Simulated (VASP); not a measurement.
OSZICAR of a VASP phonon run by finite displacements on TePb (rock-salt PbTe):

**OSZICAR**
```
       N       E                     dE             d eps       ncg     rms          rms(c)
DAV:   1     0.164987607006E+04    0.16499E+04   -0.59395E+04   768   0.139E+03
DAV:   2     0.151815853700E+03   -0.14981E+04   -0.14518E+04   792   0.416E+02
DAV:   3    -0.573651734910E+02   -0.20918E+03   -0.19982E+03   960   0.188E+02
DAV:   4    -0.704851669441E+02   -0.13120E+02   -0.12962E+02   920   0.495E+01
DAV:   5    -0.711144170512E+02   -0.62925E+00   -0.62779E+00   984   0.965E+00    0.106E+01
DAV:   6    -0.702669030017E+02    0.84751E+00   -0.16530E+00  1040   0.441E+00    0.708E+00
DAV:   7    -0.702241679070E+02    0.42735E-01   -0.86894E-01  1048   0.257E+00    0.182E+00
DAV:   8    -0.702054904607E+02    0.18677E-01   -0.12360E-01   864   0.150E+00    0.101E+00
DAV:   9    -0.702064327676E+02   -0.94231E-03   -0.77570E-03   888   0.286E-01    0.136E-01
DAV:  10    -0.702059220957E+02    0.51067E-03   -0.15907E-03  1016   0.179E-01    0.557E-02
DAV:  11    -0.702059785456E+02   -0.56450E-04   -0.66969E-04   936   0.949E-02    0.247E-02
DAV:  12    -0.702059471531E+02    0.31393E-04   -0.10164E-04   864   0.428E-02    0.784E-03
DAV:  13    -0.702059451596E+02    0.19934E-05   -0.23975E-05   968   0.183E-02    0.924E-03
DAV:  14    -0.702059452227E+02   -0.63063E-07   -0.75407E-07   720   0.296E-03
   1 F= -.70205945E+02 E0= -.70205945E+02  d E =-.397289E-13
 Found     2 degrees of freedom:
       N       E                     dE             d eps       ncg     rms          rms(c)
DAV:   1    -0.702052982082E+02    0.64695E-03   -0.10953E-01  1168   0.571E-01    0.642E-02
DAV:   2    -0.702055569816E+02   -0.25877E-03   -0.29097E-03  1544   0.183E-01    0.196E-02
DAV:   3    -0.702055602632E+02   -0.32816E-05   -0.11792E-04  1816   0.500E-02    0.122E-02
DAV:   4    -0.702055578398E+02    0.24234E-05   -0.10282E-05  1576   0.136E-02    0.564E-03
DAV:   5    -0.702055579037E+02   -0.63899E-07   -0.23908E-06  1288   0.130E-02    0.519E-03
DAV:   6    -0.702055579096E+02   -0.58535E-08   -0.18474E-07   952   0.287E-03
   2 F= -.70205558E+02 E0= -.70205558E+02  d E =-.395410E-13
       N       E                     dE             d eps       ncg     rms          rms(c)
DAV:   1    -0.702045853625E+02    0.97254E-03   -0.38699E-01  1232   0.104E+00    0.130E-01
DAV:   2    -0.702055563211E+02   -0.97096E-03   -0.10957E-02  1560   0.342E-01    0.375E-02
DAV:   3    -0.702055664338E+02   -0.10113E-04   -0.44074E-04  1872   0.102E-01    0.235E-02
DAV:   4    -0.702055576298E+02    0.88040E-05   -0.40191E-05  1544   0.272E-02    0.106E-02
DAV:   5    -0.702055578856E+02   -0.25584E-06   -0.94103E-06  1320   0.271E-02    0.943E-03
DAV:   6    -0.702055579187E+02   -0.33004E-07   -0.81675E-07  1416   0.460E-03
   3 F= -.70205558E+02 E0= -.70205558E+02  d E =-.395463E-13
       N       E                     dE             d eps       ncg     rms          rms(c)
DAV:   1    -0.702018218768E+02    0.37360E-02   -0.17306E+00  1224   0.322E+00    0.141E-01
DAV:   2    -0.702057004347E+02   -0.38786E-02   -0.42037E-02  1528   0.119E+00    0.682E-02
DAV:   3    -0.702057037220E+02   -0.32873E-05   -0.86659E-04  1720   0.241E-01    0.482E-02
DAV:   4    -0.702056742964E+02    0.29426E-04   -0.68096E-05  1576   0.102E-01    0.289E-02
DAV:   5    -0.702056623347E+02    0.11962E-04   -0.69846E-05  1504   0.122E-01    0.870E-03
DAV:   6    -0.702056644731E+02   -0.21384E-05   -0.33508E-05  1560   0.359E-02    0.621E-03
DAV:   7    -0.702056639411E+02    0.53195E-06   -0.11208E-06  1528   0.104E-02    0.328E-03
DAV:   8    -0.702056633874E+02    0.55371E-06   -0.74662E-07  1320   0.150E-02    0.914E-04
DAV:   9    -0.702056633229E+02    0.64521E-07   -0.79349E-07  1344   0.556E-03
   4 F= -.70205663E+02 E0= -.70205663E+02  d E =-.396058E-13
       N       E                     dE             d eps       ncg     rms          rms(c)
DAV:   1    -0.701886699386E+02    0.16993E-01   -0.57535E+00  1240   0.573E+00    0.272E-01
DAV:   2    -0.702058907537E+02   -0.17221E-01   -0.18564E-01  1576   0.237E+00    0.143E-01
DAV:   3    -0.702058257744E+02    0.64979E-04   -0.29035E-03  1624   0.377E-01    0.101E-01
DAV:   4    -0.702056938462E+02    0.13193E-03   -0.33324E-04  1496   0.210E-01    0.596E-02
DAV:   5    -0.702056547662E+02    0.39080E-04   -0.30459E-04  1408   0.241E-01    0.149E-02
DAV:   6    -0.702056647266E+02   -0.99604E-05   -0.11125E-04  1512   0.539E-02    0.990E-03
DAV:   7    -0.702056630611E+02    0.16655E-05   -0.49333E-06  1560   0.374E-02    0.428E-03
DAV:   8    -0.702056631074E+02   -0.46282E-07   -0.33415E-06  1752   0.171E-02    0.110E-03
DAV:   9    -0.702056631919E+02   -0.84479E-07   -0.95596E-07  1112   0.815E-03
   5 F= -.70205663E+02 E0= -.70205663E+02  d E =-.395283E-13
```

Problem. Which electronic solver shows in the log?

Solution. It is blocked Davidson (ALGO = Normal, or the opening steps of other solvers). The INCAR had ALGO = Normal.

Problem. Can the final energy be trusted as converged?

Solution. The electronic loop converged at every step, which says nothing about the cutoff or k-mesh. The final energy is that of a cell with one atom displaced by 0.015 Å; the undisplaced crystal is step 1. It stopped with EDIFF = 1E-7, NELM = 100 (LDA (Ceperley-Alder, Perdew-Zunger), plane waves, VASP's LDA PAW potentials (set 64)).

The cell is a 2×2×2 supercell of the rock-salt primitive cell, with 16 atoms.
